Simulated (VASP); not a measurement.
# CoC2Se2N2 in VASP: further runs

Runs on CoC2Se2N2. Level: LDA. Tasks: single point.

All numbers are computed with VASP 6.6.1; they aren't measurements. Logs are shortened: lines on timing, memory, paths and dates and some standing lists are left out, and cuts for length are marked.

## (1) The slab as given

The cell holds a slab with vacuum, 7 atoms: a = 3.864 Å, b = 6.292 Å, c = 13.123 Å, α = 90.00°, β = 90.00°, γ = 88.26°.

The cell was built by a generator and needn't be a form met in nature.

## (2) Single point, LDA, collinear spin, typed start

Contents of INCAR:

```
SYSTEM = CoC2Se2N2
PREC = Accurate
ENCUT = 520
EDIFF = 1E-6
ISMEAR = -1
SIGMA = 0.1
LREAL = .FALSE.
LASPH = .TRUE.
NELM = 150
ALGO = Fast
ISIF = 2
LWAVE = .FALSE.
LCHARG = .FALSE.
ISPIN = 2
MAGMOM = 2 0 0 0 0 0 0
LORBIT = 11
LMAXMIX = 4
GGA = CA
NBANDS = 32
```

Contents of KPOINTS:

```
Automatic mesh
0
G
  5 3 1
  0 0 0
```

Contents of POSCAR:

```
CoC2Se2N2
1.0
   -3.8642610000      0.0000000000      0.0000000000
   -0.1907360000      6.2887460000      0.0000000000
    0.0000000000      0.0000000000    -13.1226230000
Co C N Se
1 2 2 2
Direct
    0.0651730000      0.9784810000      0.9538140000
    0.5967170000      0.0695180000      0.7407700000
    0.0824400000      0.6415140000      0.7653280000
    0.6040710000      0.9820300000      0.6657180000
    0.0751410000      0.7394540000      0.8446470000
    0.5678650000      0.1941880000      0.8580260000
    0.1044750000      0.5233090000      0.6488950000
```

Potentials or basis: VASP PAW LDA potentials, release 64 (Co, C, N, Se).

Launch:

```
$ cat potpaw_LDA.64/Co/POTCAR potpaw_LDA.64/C/POTCAR potpaw_LDA.64/N/POTCAR potpaw_LDA.64/Se/POTCAR > POTCAR
$ mpirun -np 1 vasp_std > vasp.out
```

OUTCAR:

```text
SYSTEM = CoC2Se2N2
   PREC = Accurate
   ENCUT = 520
   EDIFF = 1E-6
   ISMEAR = -1
   LREAL = .FALSE.
   LASPH = .TRUE.
   NELM = 150
   ISIF = 2
   ISPIN = 2
   LORBIT = 11
   GGA = CA

 ion  position               nearest neighbor table
   1  0.065  0.978  0.954-   5 2.08   6 2.64   6 2.71
   2  0.597  0.070  0.741-   4 1.13   6 1.73
   3  0.082  0.642  0.765-   5 1.21   7 1.70
   4  0.604  0.982  0.666-   2 1.13
   5  0.075  0.739  0.845-   3 1.21   1 2.08
   6  0.568  0.194  0.858-   2 1.73   1 2.64   1 2.71
   7  0.104  0.523  0.649-   3 1.70

  LATTYP: Found a simple monoclinic cell.
 ALAT       =     3.8642610000
 B/A-ratio  =     3.3958945837
 C/A-ratio  =     1.6281606810
 COS(beta)  =    -0.0303157946

  Lattice vectors:

 A1 = (  -3.8642610000,   0.0000000000,   0.0000000000)
 A2 = (   0.0000000000,   0.0000000000, -13.1226230000)
 A3 = (   0.1907360000,  -6.2887460000,   0.0000000000)

Analysis of symmetry for initial positions (statically):
=====================================================================
 Subroutine PRICEL returns:
 Original cell was already a primitive cell.

 Routine SETGRP: Setting up the symmetry group for a
 simple monoclinic supercell.

 Subroutine GETGRP returns: Found  1 space group operations
 (whereof  1 operations were pure point group operations)
 out of a pool of  4 trial point group operations.

The static configuration has the point symmetry C_1 .

Analysis of symmetry for dynamics (positions and initial velocities):
=====================================================================
 Subroutine PRICEL returns:
 Original cell was already a primitive cell.

 Routine SETGRP: Setting up the symmetry group for a
 simple monoclinic supercell.

 Subroutine GETGRP returns: Found  1 space group operations
 (whereof  1 operations were pure point group operations)
 out of a pool of  4 trial point group operations.

The dynamic configuration has the point symmetry C_1 .

Analysis of structural, dynamic, and magnetic symmetry:
=====================================================================
 Subroutine PRICEL returns:
 Original cell was already a primitive cell.

 Routine SETGRP: Setting up the symmetry group for a
 simple monoclinic supercell.

 Subroutine GETGRP returns: Found  1 space group operations
 (whereof  1 operations were pure point group operations)
 out of a pool of  4 trial point group operations.

The overall configuration has the point symmetry C_1 .

 Subroutine INISYM returns: Found  1 space group operations
 (whereof  1 operations are pure point group operations),
 and found     1 'primitive' translations

----------------------------------------------------------------------------------------

                                     Primitive cell

  volume of cell :     318.8975

  direct lattice vectors                    reciprocal lattice vectors
    -3.864261000  0.000000000  0.000000000    -0.258781692 -0.007848780  0.000000000
    -0.190736000  6.288746000  0.000000000     0.000000000  0.159014214  0.000000000
     0.000000000  0.000000000-13.122623000     0.000000000  0.000000000 -0.076204277

  length of vectors
     3.864261000  6.291637821 13.122623000     0.258900690  0.159014214  0.076204277

  position of ions in fractional coordinates (direct lattice)
     0.065173000  0.978481000  0.953814000
     0.596717000  0.069518000  0.740770000
     0.082440000  0.641514000  0.765328000
     0.604071000  0.982030000  0.665718000
     0.075141000  0.739454000  0.844647000
     0.567865000  0.194188000  0.858026000
     0.104475000  0.523309000  0.648895000

  ion indices of the primitive-cell ions
   primitive index   ion index
[... 35 lines left out ...]
            Coordinates               Weight
  0.000000  0.000000  0.000000      1.000000
  0.200000  0.000000  0.000000      2.000000
  0.400000  0.000000  0.000000      2.000000
  0.000000  0.333333  0.000000      2.000000
  0.200000  0.333333  0.000000      2.000000
  0.400000  0.333333  0.000000      2.000000
 -0.400000  0.333333  0.000000      2.000000
 -0.200000  0.333333  0.000000      2.000000
   k-points           NKPTS =      8   k-points in BZ     NKDIM =      8   number of bands    NBANDS=     32
   number of dos      NEDOS =    301   number of ions     NIONS =      7
   total plane-waves  NPLWV = 141120
   dimension x,y,z NGX =    30 NGY =   48 NGZ =   98
   dimension x,y,z NGXF=    60 NGYF=   96 NGZF=  196
   ions per type =               1   2   2   2
   NGX,Y,Z   is equivalent  to a cutoff of  12.91, 12.68, 12.42 a.u.
   NGXF,Y,Z  is equivalent  to a cutoff of  25.81, 25.37, 24.83 a.u.
 SYSTEM =  CoC2Se2N2
   PREC   = accura    normal or accurate (medium, high low for compatibility)
   ISTART =      0    job   : 0-new  1-cont  2-samecut
   ICHARG =      2    charge: 1-file 2-atom 10-const
   ISPIN  =      2    spin polarized calculation?
   LNONCOLLINEAR =      F non collinear calculations
   LSORBIT =      F    spin-orbit coupling
   LASPH  =      T    aspherical Exc in radial PAW
   ENCUT  =  520.0 eV  38.22 Ry    6.18 a.u.   7.18 11.70 24.40*2*pi/ulx,y,z
   NELM   =    150;   NELMIN=  2; NELMDL= -5     # of ELM steps
   EDIFF  = 0.1E-05   stopping-criterion for ELM
   LREAL  =      F    real-space projection
   EDIFFG = 0.1E-04   stopping-criterion for IOM
   NSW    =      0    number of steps for IOM
   IBRION =     -1    ionic relax: 0-MD 1-quasi-New 2-CG
   NFREE  =      0    steps in history (QN), initial steepest desc. (CG)
   ISIF   =      2    stress and relaxation
   ISYM   =      2    0-nonsym 1-usesym 2-fastsym
   POTIM  = 0.5000    time-step for ionic-motion
   TEBEG  =    0.0;   TEEND  =   0.0 temperature during run
   PSTRESS=    0.0 pullay stress
   NELECT =      39.0000    total number of electrons
   NUPDOWN=      -1.0000    fix difference up-down
   EMIN   =  10.00;   EMAX   =-10.00  energy-range for DOS
   EFERMI =   0.00;   METHOD = LEGACY
   ISMEAR =    -1;   SIGMA  =   0.10  broadening in eV -4-tet -1-fermi 0-gaus
   EFERMI_NEDOS =   21; number of points for ismear=-14 and -15
   IALGO  =     68    algorithm
   IMIX   =      4    mixing-type and parameters
     AMIX     =   0.40;   BMIX     =  1.00
     AMIX_MAG =   1.60;   BMIX_MAG =  1.00
  volume/ion in A,a.u.               =      45.56       307.43
  Fermi-wavevector in a.u.,A,eV,Ry     =   0.812605  1.535600  8.984285  0.660326
  Thomas-Fermi vector in A             =   1.922178
   LORBIT       =     11    0 simple, 1 ext, 2 COOP (PROOUT), +10 PAW based schemes
   GGA     = CA    functional components
   LHFCALC =     F    Hartree Fock is set to
   AEXX    =    0.0000 exact exchange contribution
   IVDW    =     0    specifies the selected vdW correction
   LEPSILON=     F    determine dielectric tensor
   LRPA    =     F    only Hartree local field effects (RPA)
 spin polarized calculation
 RMM-DIIS sequential band-by-band and
  energy-cutoff  :      520.00
  volume of cell :      318.90
 maximum number of plane-waves:      8605
 NGX is ok and might be reduce to    30
   NGX = 15   NGY = 23   NGZ = 49

 number of electron      38.9999999 magnetization       2.6890576

 Free energy of the ion-electron system (eV)
  ---------------------------------------------------
  ext. energy  EPLUGINS =         0.00000000
  ---------------------------------------------------
  free energy    TOTEN  =       -47.05380000 eV

  energy without entropy =      -46.87876296  energy(sigma->0) =      -46.96628148

 E-fermi :  -2.4243     XC(G=0):  -4.6761

 val. band max:       -2.4347957863   @ k =   0.2000   0.3333   0.0000
 cond. band min:      -2.3716889000   @ k =   0.0000   0.0000   0.0000
 fundamental gap:      0.0631068863
 Fermi energy:        -2.4242792661

 spin component 1

 k-point     1 :       0.0000    0.0000    0.0000
  band No.  band energies     occupation
      1     -20.0521      1.00000
      2     -19.6767      1.00000
      3     -16.9236      1.00000
      4     -16.2505      1.00000
      5      -9.4020      1.00000
      6      -9.3131      1.00000
[... 261 lines left out ...]
     30       3.6224      0.00000
     31       4.2389      0.00000
 Fermi energy:        -2.4242792661

 spin component 2

 k-point     1 :       0.0000    0.0000    0.0000
  band No.  band energies     occupation
      1     -20.0064      1.00000
      2     -19.5890      1.00000
      3     -16.8328      1.00000
      4     -16.1608      1.00000
      5      -9.3182      1.00000
      6      -9.1418      1.00000
[... 261 lines left out ...]
     30       3.7266      0.00000
     31       4.4070      0.00000
 [bands above 31 left out]

------------------------ aborting loop because EDIFF is reached ----------------------------------------

  FORCE on cell =-STRESS in cart. coord.  units (eV):
  Direction    XX          YY          ZZ          XY          YZ          ZX
  --------------------------------------------------------------------------------------
  -------------------------------------------------------------------------------------
  Total       -4.3053332     -1.7003019      1.6900324      0.3705181     -3.1877005     -0.1689000
  in kB      -21.6304817     -8.5425095      8.4909141      1.8615250    -16.0153687     -0.8485730
  external PRESSURE =      -7.2273590 kB  Pullay stress =       0.0000000 kB

 VOLUME and BASIS-vectors are now :
 -----------------------------------------------------------------------------
  energy-cutoff  :      520.00
  volume of cell :      318.90
      direct lattice vectors                 reciprocal lattice vectors
    -3.864261000  0.000000000  0.000000000    -0.258781692 -0.007848780  0.000000000
    -0.190736000  6.288746000  0.000000000     0.000000000  0.159014214  0.000000000
     0.000000000  0.000000000-13.122623000     0.000000000  0.000000000 -0.076204277

 POSITION                                       TOTAL-FORCE (eV/Angst)
 -----------------------------------------------------------------------------------
     -0.43848      6.15342    -12.51654         0.023049     -0.584233      3.745986
     -2.31913      0.43718     -9.72085         0.093282      0.697900     -2.367235
     -0.44093      4.03432    -10.04311        -0.049860      2.085594     -3.065304
     -2.52160      6.17574     -8.73597        -0.092804     -2.215373      4.434453
     -0.43140      4.65024    -11.08398        -0.030687      0.152257     -0.092080
     -2.23142      1.22120    -11.25955         0.050456      0.583048     -3.670004
     -0.50353      3.29096     -8.51520         0.006563     -0.719193      1.014183
 -----------------------------------------------------------------------------------
    total drift:                               -0.000241     -0.000073     -0.000361

  FREE ENERGIE OF THE ION-ELECTRON SYSTEM (eV)
  ---------------------------------------------------
  free  energy   TOTEN  =       -47.0537999986 eV

  energy  without entropy=      -46.8787629580  energy(sigma->0) =      -46.96628148

 total charge

# of ion       s       p       d       tot
------------------------------------------
    1        0.269   0.184   7.277   7.730
    2        0.942   1.851   0.000   2.794
    3        0.899   1.688   0.000   2.587
    4        1.334   2.501   0.000   3.834
    5        1.257   2.511   0.000   3.768
    6        1.464   2.351   0.089   3.905
    7        1.484   2.332   0.081   3.897
--------------------------------------------------
tot          7.649  13.418   7.447  28.514

 magnetization (x)

# of ion       s       p       d       tot
------------------------------------------
    1        0.014   0.028   2.043   2.085
    2       -0.001  -0.005   0.000  -0.006
    3        0.002  -0.004   0.000  -0.001
    4        0.001   0.027   0.000   0.028
    5        0.012   0.066   0.000   0.077
    6        0.004   0.102  -0.001   0.105
    7        0.002   0.114  -0.001   0.115
--------------------------------------------------
tot          0.033   0.328   2.042   2.403
```

Wall time 7.8 min (1 thread of Intel Xeon Platinum 8488C (Sapphire Rapids), shared host); peak memory 0.4 GiB.

Results:

```yaml
Free_energy: -47.0538 eV
Largest_force: 4.958 eV/Å
Band_gap_on_the_k_mesh: none (metal or under the smearing width)
Net_moment: 2.69 μB per cell
Site_moments: Co +2.08; C -0.01, -0.00; N +0.03, +0.08; Se +0.10, +0.12 μB
Valence_electrons_inside_the_program's_atomic_spheres: Co 7.73; C 2.79, 2.59; N 3.83, 3.77; Se 3.90
```

Forces on the atoms (eV/Å):
```
Co   0.023 -0.584  3.746
C    0.093  0.698 -2.367
C   -0.050  2.086 -3.065
N   -0.093 -2.215  4.434
N   -0.031  0.152 -0.092
Se   0.050  0.583 -3.670
Se   0.007 -0.719  1.014
```

Levels at points of the mesh, in eV from the Fermi level:
Spin up:
```tsv
k point	band 19	band 20	band 21	band 22	band 23	band 24
(0.00, 0.00, 0.00)	-0.70	-0.35	0.05	0.63	3.75	4.21
```
Spin down:
| k point | band 17 | band 18 | band 19 | band 20 | band 21 | band 22 |
| --- | --- | --- | --- | --- | --- | --- |
| (0.00, 0.00, 0.00) | -0.29 | -0.06 | 0.30 | 0.51 | 0.76 | 0.98 |

Caveat: the standard files for N, O and F lose accuracy on very short bonds. With open d or f shells a metallic result of LDA can be an artefact of self-interaction; +U or a hybrid may open a gap.

## (3) Single point, LDA, collinear spin, typed start

Contents of INCAR:

```
SYSTEM = CoC2Se2N2
ALGO = Fast
EDIFF = 1E-7
ENCUT = 520
GGA = CA
ISIF = 2
ISMEAR = -1
ISPIN = 2
LASPH = .TRUE.
LCHARG = .FALSE.
LMAXMIX = 4
LORBIT = 11
LREAL = .FALSE.
LWAVE = .FALSE.
MAGMOM = 2 0 0 0 0 0 0
NBANDS = 32
NELM = 150
PREC = Accurate
SIGMA = 0.1
```

Contents of KPOINTS:

```
k-points
0
G
  5 3 1
  0 0 0
```

POSCAR is that of step 2.

Potentials or basis: VASP PAW LDA potentials, release 64 (Co, C, N, Se).

Launch:

```
$ cat potpaw_LDA.64/Co/POTCAR potpaw_LDA.64/C/POTCAR potpaw_LDA.64/N/POTCAR potpaw_LDA.64/Se/POTCAR > POTCAR
$ mpirun -np 1 vasp_std > vasp.out
```

OUTCAR:

```text
SYSTEM = CoC2Se2N2
   EDIFF = 1E-7
   ENCUT = 520
   GGA = CA
   ISIF = 2
   ISMEAR = -1
   ISPIN = 2
   LASPH = .TRUE.
   LORBIT = 11
   LREAL = .FALSE.
   NELM = 150
   PREC = Accurate

 ion  position               nearest neighbor table
   1  0.065  0.978  0.954-   5 2.08   6 2.64   6 2.71
   2  0.597  0.070  0.741-   4 1.13   6 1.73
   3  0.082  0.642  0.765-   5 1.21   7 1.70
   4  0.604  0.982  0.666-   2 1.13
   5  0.075  0.739  0.845-   3 1.21   1 2.08
   6  0.568  0.194  0.858-   2 1.73   1 2.64   1 2.71
   7  0.104  0.523  0.649-   3 1.70

  LATTYP: Found a simple monoclinic cell.
 ALAT       =     3.8642610000
 B/A-ratio  =     3.3958945837
[... 771 lines left out ...]
     -2.31913      0.43718     -9.72085         0.093281      0.697874     -2.367228
     -0.44093      4.03432    -10.04311        -0.049864      2.085576     -3.065273
     -2.52160      6.17574     -8.73597        -0.092807     -2.215341      4.434485
     -0.43140      4.65024    -11.08398        -0.030685      0.152269     -0.092091
     -2.23142      1.22120    -11.25955         0.050464      0.583045     -3.670066
     -0.50353      3.29096     -8.51520         0.006564     -0.719174      1.014241
 -----------------------------------------------------------------------------------
    total drift:                               -0.000231      0.000013     -0.000229

  FREE ENERGIE OF THE ION-ELECTRON SYSTEM (eV)
  ---------------------------------------------------
  free  energy   TOTEN  =       -47.0538003094 eV

  energy  without entropy=      -46.8787623231  energy(sigma->0) =      -46.96628132

 total charge

# of ion       s       p       d       tot
------------------------------------------
    1        0.269   0.184   7.277   7.730
    2        0.942   1.851   0.000   2.794
    3        0.899   1.688   0.000   2.587
    4        1.334   2.501   0.000   3.834
    5        1.257   2.511   0.000   3.768
    6        1.464   2.351   0.089   3.905
    7        1.484   2.332   0.081   3.897
--------------------------------------------------
tot          7.649  13.418   7.447  28.514

 magnetization (x)

# of ion       s       p       d       tot
------------------------------------------
    1        0.014   0.028   2.043   2.085
    2       -0.001  -0.005   0.000  -0.006
    3        0.002  -0.004   0.000  -0.001
    4        0.001   0.027   0.000   0.028
    5        0.012   0.066   0.000   0.077
    6        0.004   0.102  -0.001   0.105
    7        0.002   0.114  -0.001   0.115
--------------------------------------------------
tot          0.033   0.328   2.042   2.403
```

OSZICAR:

```text
N       E                     dE             d eps       ncg     rms          rms(c)
DAV:   1     0.289979792089E+03    0.28998E+03   -0.13735E+04  1024   0.956E+02
DAV:   2    -0.300330891063E+00   -0.29028E+03   -0.26859E+03  1224   0.222E+02
[... 26 lines left out ...]
RMM:  29    -0.470537950796E+02   -0.73970E-05   -0.91407E-07  1294   0.295E-03    0.248E-03
RMM:  30    -0.470537979319E+02   -0.28523E-05   -0.39781E-07  1190   0.187E-03    0.305E-03
RMM:  31    -0.470537994438E+02   -0.15119E-05   -0.21603E-07  1142   0.154E-03    0.127E-03
RMM:  32    -0.470538000499E+02   -0.60618E-06   -0.93526E-08  1030   0.125E-03    0.846E-04
RMM:  33    -0.470538002468E+02   -0.19684E-06   -0.35415E-08   975   0.868E-04    0.558E-04
RMM:  34    -0.470538003094E+02   -0.62601E-07   -0.12441E-08   896   0.679E-04
   1 F= -.47053800E+02 E0= -.46966281E+02  d E =-.175038E+00  mag=     2.6891
```

It took 8.3 min on 1 thread of Intel Xeon Platinum 8488C (Sapphire Rapids), shared host; peak memory 0.39 GiB.

What came out:

| Item | Value |
| --- | --- |
| Free energy | -47.0538 eV |
| Largest force | 4.958 eV/Å |
| Band gap on the k mesh | none (metal or under the smearing width) |
| Net moment | 2.69 μB per cell |
| Site moments | Co +2.08; C -0.01, -0.00; N +0.03, +0.08; Se +0.10, +0.12 μB |
| Valence electrons inside the program's atomic spheres | Co 7.73; C 2.79, 2.59; N 3.83, 3.77; Se 3.90 |

Forces on the atoms (eV/Å):
```
Co   0.023 -0.584  3.746
C    0.093  0.698 -2.367
C   -0.050  2.086 -3.065
N   -0.093 -2.215  4.434
N   -0.031  0.152 -0.092
Se   0.050  0.583 -3.670
Se   0.007 -0.719  1.014
```

Levels at points of the mesh, in eV from the Fermi level:
Spin up:
```
           k point  band 17  band 18  band 19  band 20  band 21  band 22  band 23  band 24  band 25  band 26
(0.00, 0.00, 0.00)    -1.80    -1.10    -0.70    -0.35     0.05     0.63     3.75     4.21     4.30     4.83
```
Spin down:
```tsv
k point	band 15	band 16	band 17	band 18	band 19	band 20	band 21	band 22	band 23	band 24
(0.00, 0.00, 0.00)	-0.87	-0.47	-0.29	-0.06	0.30	0.51	0.76	0.98	3.88	4.29
```

Caveat: the standard files for N, O and F lose accuracy on very short bonds. With open d or f shells a metallic result of LDA can be an artefact of self-interaction; +U or a hybrid may open a gap.
